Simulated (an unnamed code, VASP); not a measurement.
# AlP: VASP beside the unnamed code

Wanted: the spread between two codes on one cell, functional and k mesh. The cell is generated by rule, not measured, and may not be a known phase. The structure shown is the end of the unnamed-code relaxation below.

Program: the unnamed code. Level of theory: plane waves, with VASP 6.6.1 beside it; PBEsol. Results are calculated unless marked as measured.

The structure was built from a prototype and need not be the compound's stable phase.

## 1. Set-up

Symmetry: R3m, No. 160, trigonal system. Conventional cell: a = 3.896 Å, b = 3.896 Å, c = 9.437 Å, α = 90.00°, β = 90.00°, γ = 120.00°. Nearest to Al lie 4 P at 2.37 to 2.38 Å. P has 4 Al at 2.37 to 2.38 Å nearest. Farther neighbours are not listed.

Structure file:

```cif
data_structure
_symmetry_space_group_name_H-M 'P 1'
_symmetry_Int_Tables_number 1
_cell_length_a 3.8960
_cell_length_b 3.8960
_cell_length_c 9.4367
_cell_angle_alpha 90.000
_cell_angle_beta 90.000
_cell_angle_gamma 120.000
_cell_volume 124.05
loop_
_atom_site_label
_atom_site_type_symbol
_atom_site_fract_x
_atom_site_fract_y
_atom_site_fract_z
_atom_site_occupancy
Al1 Al 0.00000 0.00000 0.99939 1
Al2 Al 0.33333 0.66667 0.33272 1
Al3 Al 0.66667 0.33333 0.66605 1
P4 P 0.00000 0.00000 0.25061 1
P5 P 0.33333 0.66667 0.58395 1
P6 P 0.66667 0.33333 0.91728 1
```

## 2. The unnamed code: relaxation, PBEsol

The unnamed code runs on its default PAW (the set named soft_2) files.

This run makes the geometry at which the two programs are then compared.

The input, input.yaml:

```yaml
crystal:
  lattice:
    - [3.896, 0.0, 0.0]
    - [-1.948, 3.3740349731, 0.0]
    - [0.0, 0.0, 9.543871488]
  atoms:
    - { symbol: Al, position: [0.0, 0.0, 0.0] }
    - { symbol: P, position: [0.0, 0.0, 0.25] }
    - { symbol: Al, position: [0.3333333333, 0.6666666667, 0.3333333333] }
    - { symbol: P, position: [0.3333333333, 0.6666666667, 0.5833333333] }
    - { symbol: Al, position: [0.6666666667, 0.3333333333, 0.6666666667] }
    - { symbol: P, position: [0.6666666667, 0.3333333333, 0.9166666667] }
kpoints:
  mp_grid: { grid: [8, 8, 4] }
scf:
  occupations: { method: fixed }
  max_iter: 120
hamiltonian:
  xc: pbesol
output: {}
relax:
  f_tol: 0.01
  max_steps: 40
  cell: { fix: [a, b, angles] }
```

Launch:

```console
$ dft run input.yaml --threads 4 --pin off --max-ram 10240MiB --backend cpu --events-out ev --progress --plain --runs-dir out
```

Numbers of over 12 decimals in the logs are rounded to 6 here.

The program printed:

```text
Engine: dft, x86_64-unknown-linux-gnu
Pseudopotentials: kind: paw
Pseudopotential: Al, paw, valence charge 3, recommended cutoff 420 eV (normal), Al.paw
Pseudopotential: P, paw, valence charge 5, recommended cutoff 420 eV (normal), P.paw
Functional definition: PBEsol
  exchange = pbesol_x
  correlation = pbesol_c
Crystal: 6 atoms, lattice volume = 125.456 Å³
Basis set: ecut = 420 eV, 2515 PW (Γ), exchange–correlation on 54×54×128 points (8 copies of the dense FFT grid, shifted against one another)
Bands: 18, of which v1, the nominal top of the filled ones, is band 12 counted from 1 (11 counted from 0)
Symmetry: 18 space group operations
Space group: R3m (ITA 160), of the structure as read, at distance tolerance 5.0e-5 Å
k-points: 35 of 256 (time reversal used)
Non-local potential: Al, projectors of the file, l = 0: 2, l = 1: 2, l = 2: 1
Non-local potential: P, projectors of the file, l = 0: 2, l = 1: 2, l = 2: 2
PAW form: soft (Blöchl's): semilocal exchange-correlation on the pseudo side does not see the compensation charge
PAW frozen core: Al, regenerated for the run's functional, and the local potential with it (the file was generated under x = pbe(κ = 0.804, μ = 0.219515), c = pbe(β = 0.066725))
PAW frozen core: P, regenerated for the run's functional, and the local potential with it (the file was generated under x = pbe(κ = 0.804, μ = 0.219515), c = pbe(β = 0.066725))
PAW one-centre angular grid: Al, 110 points (default); XC on 64 Gauss nodes
PAW one-centre angular grid: P, 110 points (default); XC on 64 Gauss nodes
Initial density: superposition of atomic densities (neutral atoms: chi_scale 0, normalization atom), corrected by the library's trained network
Initial wavefunctions: pseudopotential atomic-orbital guess
Functional: x = pbesol(κ = 0.804, μ = 0.123457), c = pbesol(β = 0.046)
SCF iter   1: F=—  HF=-3797.198496 eV  |F-HF|=—  |Δ(HF+E_count)|=         —  Δρ=3.69e-3  dr2=3.13e-2  ethr=1.77e-3  ⟨swp⟩=5.9  Hψ=3506  notcnv=0  defer=110
preconditioner: auto → Resta (q_TF=auto, 2.071 Å⁻¹)  ε∞=4.8  [insulator: Δε(μ)=1.434 eV  Ē_g=8.320 eV  n_scr=24 (ndim 8)  ℏωp=16.2 eV  f_vac=0.000  ε∞_Penn≈4.8]
SCF iter   2: F=—  HF=-3797.190885 eV  |F-HF|=—  |Δ(HF+E_count)|=   7.61e-3  Δρ=1.80e-3  dr2=7.24e-3  ethr=1.30e-4  ⟨swp⟩=2.1  Hψ=1118  notcnv=0  defer=132
SCF iter   3: F=—  HF=-3797.189748 eV  |F-HF|=—  |Δ(HF+E_count)|=   1.14e-3  Δρ=4.10e-4  dr2=2.68e-4  ethr=3.02e-5  ⟨swp⟩=2.5  Hψ=1020  notcnv=0  defer=104
automatic band count: iteration 3 solves 17 bands in place of 18: the levels show a gap, and the empty bands left out lie too high to hold charge; the band table lists the bands solved (type scf.n_extra_bands for more)
SCF iter   4: F=—  HF=-3797.189860 eV  |F-HF|=—  |Δ(HF+E_count)|=   1.12e-4  Δρ=9.27e-5  dr2=1.92e-5  ethr=1.12e-6  ⟨swp⟩=2.3  Hψ=992  notcnv=0  defer=103
SCF iter   5: F=—  HF=-3797.189821 eV  |F-HF|=—  |Δ(HF+E_count)|=   3.87e-5  Δρ=2.93e-5  dr2=1.59e-6  ethr=7.98e-8  ⟨swp⟩=2.0  Hψ=987  notcnv=0  defer=86
SCF iter   6: F=-3797.189821 eV  HF=-3797.189821 eV  |F-HF|=4.46e-9  |Δ(HF+E_count)|=   2.32e-7  Δρ=3.10e-6  dr2=1.19e-8  ethr=4.17e-10  ⟨swp⟩=3.5  Hψ=2844  notcnv=0
SCF 1 converged in 6 iterations: F = -3797.189821 eV  dr2 = 1.19e-8
  greatest PAW one-centre occupation: 0.777 electrons in one spin orbital (limit 2), on the P atom at site 5 (counted from 0), in its partial waves of l = 0
relax step   1: F+E_penalty+E_count = -3797.18982067 eV  Δ(F+E_penalty+E_count) = +0.000e0 eV  max|allowed force component| = 3.152e-4 eV/Å  Δτ_max = 0.0000 Å  P = -1.792 GPa  Ω = 125.456 Å³  fix = [a, b, alpha, beta, gamma]  reactions: a -1.784, b -1.784 GPa  (6 SCF iters, dr2 threshold 1.00e-7 eV, accepted)
[...]
relax step   2: F+E_penalty+E_count = -3797.19795703 eV  Δ(F+E_penalty+E_count) = -8.136e-3 eV  max|allowed force component| = 2.489e-2 eV/Å  Δτ_max = 0.0064 Å  P = -0.924 GPa  Ω = 124.121 Å³  energy of the carried Pulay correction = +2.627e-4 eV  fix = [a, b, alpha, beta, gamma]  reactions: a -1.289, b -1.289 GPa  (4 SCF iters, dr2 threshold 6.00e-7 eV, accepted)
[...]
relax step   3: F+E_penalty+E_count = -3797.19807982 eV  Δ(F+E_penalty+E_count) = -1.228e-4 eV  max|allowed force component| = 7.830e-3 eV/Å  Δτ_max = 0.0006 Å  P = -0.873 GPa  Ω = 124.047 Å³  energy of the carried Pulay correction = +2.772e-4 eV  fix = [a, b, alpha, beta, gamma]  reactions: a -1.293, b -1.293 GPa  (3 SCF iters, dr2 threshold 9.31e-8 eV, accepted)
[...]
relax step   4: F+E_penalty+E_count = -3797.19784163 eV  Δ(F+E_penalty+E_count) = +2.382e-4 eV  max|allowed force component| = 7.781e-3 eV/Å  Δτ_max = 0.0000 Å  P = -0.876 GPa  Ω = 124.047 Å³  fix = [a, b, alpha, beta, gamma]  reactions: a -1.296, b -1.296 GPa  stress off target by 3.77e-2 GPa on what of the cell is left free  SCF on the basis re-selected at this cell (its energy is not comparable with the rows above)  (5 SCF iters)
basis re-selected at this cell: Δ(F+E_penalty+E_count) = +2.382e-4 eV, ΔP = -0.004 GPa vs the last step (what re-selecting the basis moved, of the pressure what is left beyond the Pulay correction that the steps carried, after the strain that the cell walked since its last selection, with what the two solves' SCF thresholds leave and, on support functions, any second-order correction that the steps lacked; it is no m [...]
SCF converged after 5 iterations
Free energy (F): -3797.197842 eV
Harris-Foulkes:  -3797.197842 eV  (|F-HF|=2.73e-12)
Internal energy: -3797.197842 eV  (E = F + TS)
E sigma→0 (E₀):  -3797.197842 eV
Fermi energy:    4.902183 eV
--- Per-component energies (eV) ---
  E_band       = 9.956996
  E_kinetic    = 279.499546
  E_local      = -249.669051  (includes V_loc(G=0)·N_el)
  E_nonlocal   = 134.284110
  E_hartree    = 74.639879
  E_xc         = -300.996671
  E_vxc        = -269.246639  (∫ρ·V_xc dr)
  E_paw        = -3027.084644  (= ΣΔE_a)
  E_vpaw       = -34.190728  (= ΣTr[D̂ρ^β])
  E_aug_tail   = 0.000002  (compensation charges beyond the density's cutoff)
  E_ewald      = -708.066719
  E_core_change = 0.195705  (= ΣΔE_core)
  E_smearing   = -0.000000  (= −TS)
  E_closure    = 0.000000  (closes the sum)
  Σ components = -3797.197842   (vs F -3797.197842, Δ=0.00e0)
--- Forces (eV/Å), atoms counted from 1 ---
  atom   1  Al    -0.00000000    -0.00000000     0.00778138
  atom   2  P      0.00000000     0.00000000    -0.00778132
  atom   3  Al     0.00000000    -0.00000000     0.00778138
  atom   4  P      0.00000000     0.00000000    -0.00778132
  atom   5  Al    -0.00000000    -0.00000000     0.00778138
  atom   6  P      0.00000000     0.00000000    -0.00778132
  max |Σ_I F_I| component: 1.79e-7 eV/Å
--- Stress (GPa, compression-positive) ---
       -1.295571       0.000000      -0.000000
        0.000000      -1.295571       0.000000
       -0.000000       0.000000      -0.037715
  P = ⅓ Tr σ = -0.8763 GPa (-8.763 kbar)
--- Relaxed structure (3 steps of the walk, 3 accepted, 1 SCFs on fresh bases) ---
  F+E_penalty+E_count = -3797.19784163 eV   max|allowed force component| = 7.781e-3 eV/Å   (the final SCF, on the basis selected at the relaxed cell)
  cell:  # Å, volume = 124.0475 Å³
    - [3.896000, 0, 0]
    - [-1.948000, 3.374035, 0]
    - [0, 0, 9.436685]
  atoms:
    - { symbol: Al, position: [0, 0, -0.000612864] }
    - { symbol: P, position: [0, 0, 0.250613] }
    - { symbol: Al, position: [0.333333, 0.666667, 0.332720] }
    - { symbol: P, position: [0.333333, 0.666667, 0.583946] }
    - { symbol: Al, position: [0.666667, 0.333333, 0.666054] }
    - { symbol: P, position: [0.666667, 0.333333, 0.917280] }
```

Elapsed: 1.9 s, on 4 threads of AMD EPYC 9R45 (Zen 5), shared host; peak memory 0.47 GiB.

Reading the cycles: dr2 is the Hartree energy of the density residual (eV), the measure of convergence; HF is the Harris–Foulkes estimate of the energy, which meets the free energy F at convergence.

## 3. VASP: single point, PBEsol

The same cell, functional and mesh now go to VASP, with its own data sets.

Lines of VASP's logs that name or quote its potential files are left out.

The input, INCAR:

```
SYSTEM = AlP
PREC = Accurate
ENCUT = 500
EDIFF = 1E-06
NELM = 120
ISMEAR = 0
SIGMA = 0.01
LREAL = .FALSE.
ALGO = Normal
GGA = PS
NBANDS = 18
LORBIT = 11
LWAVE = .FALSE.
LCHARG = .FALSE.
ISIF = 2
LASPH = .TRUE.
GGA_COMPAT = .FALSE.
EFERMI = MIDGAP
KPAR = 2
```

The input, POSCAR:

```
AlP
1.0
    3.8960000000      0.0000000000      0.0000000000
   -1.9480000000      3.3740349731      0.0000000000
    0.0000000000      0.0000000000      9.4366853188
Al P
3 3
Direct
    1.0000000000      1.0000000000      0.9993871363
    0.3333333333      0.6666666667      0.3327204696
    0.6666666667      0.3333333333      0.6660538029
    1.0000000000      1.0000000000      0.2506128637
    0.3333333333      0.6666666667      0.5839461971
    0.6666666667      0.3333333333      0.9172795304
```

The input, KPOINTS:

```
Automatic mesh
0
Gamma
8 8 4
0 0 0
```

Potentials, in the order of the species: Al and P (PBE family, release 64).

Launch:

```console
$ mpirun -np 2 vasp_std
```

The program printed:

```text
[banner, memory and clock lines left out]
running    2 mpi-ranks, on    1 nodes
 distrk:  each k-point on    1 cores,    2 groups
 distr:  one band on    1 cores,    1 groups

 POSCAR found type information on POSCAR AlP
 POSCAR found :  2 types and       6 ions
|                                                                             |
|               ----> ADVICE to this user running VASP <----                  |
|                                                                             |
|     You enforced a specific xc type in the INCAR file but a different       |
|     [... a line on the potential file left out ...]
|     I HOPE YOU KNOW WHAT YOU ARE DOING!                                     |
|                                                                             |

 LDA part: xc-table for (Slater+PW92), standard interpolation
 POSCAR, INCAR and KPOINTS ok, starting setup
 FFT: planning ... GRIDC
 FFT: planning ... GRID_SOFT
 FFT: planning ... GRID
 WAVECAR not read
 entering main loop
       N       E                     dE             d eps       ncg     rms          rms(c)
DAV:   1     0.601491262149E+02    0.60149E+02   -0.88417E+03  1260   0.102E+03
DAV:   2    -0.291742094191E+02   -0.89323E+02   -0.86487E+02  1614   0.157E+02
DAV:   3    -0.340085267913E+02   -0.48343E+01   -0.48215E+01  1674   0.380E+01
DAV:   4    -0.340656127797E+02   -0.57086E-01   -0.57055E-01  1738   0.486E+00
DAV:   5    -0.340668173358E+02   -0.12046E-02   -0.12045E-02  1728   0.669E-01    0.748E+00
DAV:   6    -0.331441963573E+02    0.92262E+00   -0.16768E+00  1362   0.511E+00    0.469E+00
DAV:   7    -0.329883452749E+02    0.15585E+00   -0.68049E-01  1600   0.334E+00    0.184E+00
DAV:   8    -0.329802980961E+02    0.80472E-02   -0.54552E-02  1434   0.111E+00    0.262E-01
DAV:   9    -0.329801720866E+02    0.12601E-03   -0.21771E-03  1604   0.266E-01    0.944E-02
DAV:  10    -0.329803136455E+02   -0.14156E-03   -0.24326E-04  1632   0.926E-02    0.199E-02
DAV:  11    -0.329803133859E+02    0.25964E-06   -0.30161E-05  1688   0.263E-02    0.245E-02
DAV:  12    -0.329803132527E+02    0.13319E-06   -0.85224E-06  1546   0.131E-02
   1 F= -.32980313E+02 E0= -.32980313E+02  d E =0.000000E+00
```

Parts of OUTCAR (step 3):

```text
ion  position               nearest neighbor table
   1  0.000  0.000  0.999-   4 2.37   6 2.38   6 2.38   6 2.38
   2  0.333  0.667  0.333-   5 2.37   4 2.38   4 2.38   4 2.38
   3  0.667  0.333  0.666-   6 2.37   5 2.38   5 2.38   5 2.38
   4  0.000  0.000  0.251-   1 2.37   2 2.38   2 2.38   2 2.38
   5  0.333  0.667  0.584-   2 2.37   3 2.38   3 2.38   3 2.38
   6  0.667  0.333  0.917-   3 2.37   1 2.38   1 2.38   1 2.38

  LATTYP: Found a hexagonal cell.
 ALAT       =     3.8960000000
 C/A-ratio  =     2.4221471557

 Subroutine GETGRP returns: Found  6 space group operations
 (whereof  6 operations were pure point group operations)

The static configuration has the point symmetry C_3v.

 Found     35 irreducible k-points:

   k-points           NKPTS =     35   k-points in BZ     NKDIM =     35   number of bands    NBANDS=     18

   dimension x,y,z NGX =    28 NGY =   28 NGZ =   70
   dimension x,y,z NGXF=    56 NGYF=   56 NGZF=  140

   ENCUT  =  500.0 eV  36.75 Ry    6.06 a.u.   7.10  7.10 17.21*2*pi/ulx,y,z

   NELECT =      24.0000    total number of electrons

 k-points in reciprocal lattice and weights: Automatic mesh
   0.00000000  0.00000000  0.00000000       0.004
   0.12500000  0.00000000  0.00000000       0.023
   0.25000000  0.00000000  0.00000000       0.023
   0.37500000  0.00000000  0.00000000       0.023
   0.50000000  0.00000000  0.00000000       0.012
   0.12500000  0.12500000  0.00000000       0.023
   0.25000000  0.12500000  0.00000000       0.047
   0.37500000  0.12500000  0.00000000       0.047
   0.25000000  0.25000000  0.00000000       0.023
[...]
0.25000000  0.25000000  0.50000000       0.023
   0.37500000  0.25000000  0.50000000       0.023

 average (electrostatic) potential at core
       1 -74.9514       2 -74.9514       3 -74.9514       4 -82.6757       5 -82.6757
       6 -82.6757

 E-fermi :   5.1544

 k-point     1 :       0.0000    0.0000    0.0000
  band No.  band energies     occupation
    ...
      8       3.7292      2.00000
      9       3.7292      2.00000
     10       4.3582      2.00000
     11       4.3582      2.00000
     12       4.4530      2.00000
     13       7.2121      0.00000
     14       7.2121      0.00000
     15       7.4498      0.00000
     16       8.8347      0.00000
     17       8.8347      0.00000
    ...

 k-point     2 :       0.1250    0.0000    0.0000
  band No.  band energies     occupation
    ...
      8       3.2940      2.00000
      9       3.3029      2.00000
     10       3.7809      2.00000
     11       4.1293      2.00000
     12       4.3098      2.00000
     13       7.7030      0.00000
     14       7.9791      0.00000
     15       8.0518      0.00000
     16       8.8855      0.00000
     17       9.1193      0.00000
    ...

 k-point     3 :       0.2500    0.0000    0.0000
  band No.  band energies     occupation
    ...
      8       2.2447      2.00000
      9       2.7677      2.00000
     10       3.5223      2.00000
     11       3.6841      2.00000
     12       3.8741      2.00000
     13       6.9939      0.00000
     14       8.0046      0.00000
     15       8.0160      0.00000
     16       8.6327      0.00000
     17       9.1965      0.00000
    ...

  Total       -0.9805806     -0.9805806      0.0001383      0.0000000     -0.0000000      0.0000000
  in kB      -12.6650205    -12.6650205      0.0017863      0.0000000     -0.0000000      0.0000000
  external PRESSURE =      -8.4427515 kB  Pullay stress =       0.0000000 kB

  energy-cutoff  :      500.00
  volume of cell :      124.05
      direct lattice vectors                 reciprocal lattice vectors
     3.896000000  0.000000000  0.000000000     0.256673511  0.148190521  0.000000000
    -1.948000000  3.374034973  0.000000000     0.000000000  0.296381042  0.000000000
     0.000000000  0.000000000  9.436685319     0.000000000  0.000000000  0.105969413

 POSITION                                       TOTAL-FORCE (eV/Angst)
 -----------------------------------------------------------------------------------
      0.00000      0.00000      9.43090         0.000000     -0.000000      0.007319
     -0.00000      2.24936      3.13978        -0.000000     -0.000000      0.007319
      1.94800      1.12468      6.28534         0.000000     -0.000000      0.007319
      0.00000      0.00000      2.36495        -0.000000      0.000000     -0.007319
     -0.00000      2.24936      5.51052         0.000000      0.000000     -0.007319
      1.94800      1.12468      8.65608        -0.000000      0.000000     -0.007319
 -----------------------------------------------------------------------------------
    total drift:                                0.000000     -0.000000      0.000050

  FREE ENERGIE OF THE ION-ELECTRON SYSTEM (eV)
  ---------------------------------------------------
  free  energy   TOTEN  =       -32.9803132527 eV

  energy  without entropy=      -32.9803132527  energy(sigma->0) =      -32.98031325

 total charge
# of ion       s       p       d       tot
------------------------------------------
    1        0.394   0.378   0.000   0.773
    2        0.394   0.378   0.000   0.773
    3        0.394   0.378   0.000   0.773
    4        1.008   1.573   0.000   2.582
    5        1.008   1.573   0.000   2.582
    6        1.008   1.573   0.000   2.582
--------------------------------------------------
tot          4.208   5.856   0.000  10.063

[... 3 further parts left out ...]
```

The PAW data sets were made with PBE, which is usual practice but a small mismatch for other functionals.

## 4. Comparison

Known differences besides the potentials themselves: fixed occupations in the unnamed code, narrow Gaussian smearing in VASP; the cutoff is 420 eV in the unnamed code and 500 eV in VASP; the unnamed code makes its cores anew for this functional, VASP keeps those of its PBE data sets; the unnamed code's pressure holds a Pulay correction, VASP's none. Total energies have different zeros and are not compared.

Both answers:

```tsv
quantity	unnamed code	VASP	difference
pressure (GPa)	-0.88	-0.84	-0.03
gap on the k mesh (eV)	1.406	1.403	+0.003
```

A gap on the mesh is an upper bound, since the band edges may lie between its points.

## 5. What came out

| Item | Value |
| --- | --- |
| difference in gap on the k mesh (single point, PBEsol) | 0.0030 eV |

The difference in gap on the k mesh is 0.0030 eV (single point, PBEsol), within the 0.08 eV picked in this series as the mark of a large difference. Such differences can come from data sets, numerical settings and the points named under the comparisons, not from the functional's error against experiment.

[Lines on the potential files, build, host, timing and source positions are cut from VASP's logs without a mark.]

[Logs are printed without paths, hosts, clocks, repeated set-up lines and the standing remarks that a program may print on its own settings, such as how far it seeks lower states.]

[Hosts, paths, dates, database ids (printed as entryN), source tags and the programs' standing remarks are cut or masked in the printed files.]

[VASP runs that did not converge can be left out without a line of their own.]
